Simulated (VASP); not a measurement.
Input:

```xyz
3
Lattice="0.0000 3.7074 3.7074 3.7074 0.0000 3.7074 3.7074 3.7074 0.0000" Properties=species:S:1:pos:R:3 pbc="T T T"
K      1.8537     1.8537     1.8537
K      5.5611     5.5611     5.5611
S      0.0000     0.0000     0.0000
```

These are r2SCAN meta-GGA, VASP's PBE PAW potentials (set 64) (plane waves; VASP 6.6.1) values and carry that method's errors. Settings: 400 eV cut-off, 5×5×5 Γ-centred mesh, Gaussian smearing of 0.050 eV, potentials K_sv S.

### Question
Estimate the energy per atom (σ→0).

### Answer

| Property | Value |
|---|---|
| energy per atom (σ→0) | -7.937 eV/atom |

The compound is K2S in the antifluorite structure. It was relaxed first. The start is the result of an earlier pass.
